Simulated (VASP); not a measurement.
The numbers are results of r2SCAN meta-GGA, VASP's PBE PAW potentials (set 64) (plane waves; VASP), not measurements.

Input for VASP

**POSCAR**
```
AlB2
1
    1.4942341747    -2.5880890536     0.0000000000
    1.4942341747     2.5880890536    -0.0000000000
   -0.0000000000    -0.0000000000     3.2706443878
Al B
1 2
Direct
  0.0000000000   0.0000000000   1.0000000000
  0.3333330000   0.6666670000   0.5000000000
  0.6666670000   0.3333330000   0.5000000000
```

### KPOINTS
```
Automatic mesh
0
Gamma
12 12 10
0 0 0
```

**INCAR**
```
# general
SYSTEM =AlB2
PREC   =Accurate
ENCUT  =600
LREAL  =.False.
LASPH  =.True.

# electronic loop
EDIFF  =1E-7
NELM   =100
ALGO   =Normal
LMIXTAU=.True.

# smearing
ISMEAR =1
SIGMA  =0.1

# functional
METAGGA=R2SCAN

# ions
ISIF   =2

# output
LWAVE  =.False.
LCHARG =.False.
```

POTCAR, in this order: Al B (PBE.64 set). Program: vasp_std.

The resulting files:

**OSZICAR**
```
       N       E                     dE             d eps       ncg     rms          rms(c)
DAV:   1     0.567506632712E+01    0.56751E+01   -0.44415E+03  1856   0.103E+03
DAV:   2    -0.237431019860E+02   -0.29418E+02   -0.28128E+02  2488   0.139E+02
DAV:   3    -0.241420514884E+02   -0.39895E+00   -0.39689E+00  2480   0.196E+01
DAV:   4    -0.241431507844E+02   -0.10993E-02   -0.10991E-02  2776   0.911E-01
DAV:   5    -0.241431522859E+02   -0.15014E-05   -0.15020E-05  2512   0.226E-02    0.620E+00
DAV:   6    -0.216650156457E+02    0.24781E+01   -0.33675E+00  2080   0.132E+01    0.319E+00
DAV:   7    -0.215000715052E+02    0.16494E+00   -0.62376E-01  2464   0.591E+00    0.101E+00
DAV:   8    -0.214911251315E+02    0.89464E-02   -0.21596E-01  2160   0.499E+00    0.561E-01
DAV:   9    -0.215724199007E+02   -0.81295E-01   -0.51678E-02  1944   0.234E+00    0.251E-01
DAV:  10    -0.215762873113E+02   -0.38674E-02   -0.14053E-02  2136   0.136E+00    0.143E-01
DAV:  11    -0.215739575399E+02    0.23298E-02   -0.20830E-03  2032   0.588E-01    0.440E-02
DAV:  12    -0.215738395187E+02    0.11802E-03   -0.49109E-04  2144   0.298E-01    0.985E-03
DAV:  13    -0.215737417116E+02    0.97807E-04   -0.70913E-05  2304   0.114E-01    0.257E-03
DAV:  14    -0.215737474778E+02   -0.57662E-05   -0.43269E-06  2472   0.291E-02    0.157E-03
DAV:  15    -0.215737449718E+02    0.25060E-05   -0.19626E-06  2048   0.197E-02    0.936E-04
DAV:  16    -0.215737464872E+02   -0.15154E-05   -0.68948E-07  2000   0.126E-02    0.657E-04
DAV:  17    -0.215737461281E+02    0.35917E-06   -0.26629E-08  1296   0.220E-03    0.139E-04
DAV:  18    -0.215737463139E+02   -0.18587E-06   -0.17346E-08  1120   0.147E-03    0.127E-04
DAV:  19    -0.215737462359E+02    0.77993E-07   -0.50962E-09  1048   0.855E-04
   1 F= -.21573746E+02 E0= -.21573744E+02  d E =-.612156E-05
```

**OUTCAR**
```
------------------------ aborting loop because EDIFF is reached ----------------------------------------
  FORCE on cell =-STRESS in cart. coord.  units (eV):
  Direction    XX          YY          ZZ          XY          YZ          ZX
  --------------------------------------------------------------------------------------
  Total        0.2154954      0.2154953     -0.2721455      0.0000000      0.0000000     -0.0000000
  in kB       13.6485781     13.6485733    -17.2365589      0.0000000      0.0000000     -0.0000000
  external PRESSURE =       3.3535309 kB  Pullay stress =       0.0000000 kB
  volume of cell :       25.30
      direct lattice vectors                 reciprocal lattice vectors
     1.494234175 -2.588089054  0.000000000     0.334619572 -0.193192734  0.000000000
     1.494234175  2.588089054  0.000000000     0.334619572  0.193192734  0.000000000
     0.000000000  0.000000000  3.270644388     0.000000000  0.000000000  0.305750146
 POSITION                                       TOTAL-FORCE (eV/Angst)
 -----------------------------------------------------------------------------------
      0.00000      0.00000      0.00000         0.000000     -0.000000      0.000000
      1.49423      0.86270      1.63532        -0.000000      0.000000      0.000000
      1.49423     -0.86270      1.63532         0.000000     -0.000000      0.000000
 -----------------------------------------------------------------------------------
    total drift:                                0.000000     -0.000000      0.000000
  FREE ENERGIE OF THE ION-ELECTRON SYSTEM (eV)
  ---------------------------------------------------
  free  energy   TOTEN  =       -21.5737462359 eV

  energy  without entropy=      -21.5737401144  energy(sigma->0) =      -21.57374420
```
(Selected blocks of OUTCAR.)

The compound is AlB2 in the AlB2 type structure. It was relaxed first. The electron count is odd and the run is not spin-polarised, which forces a metal.
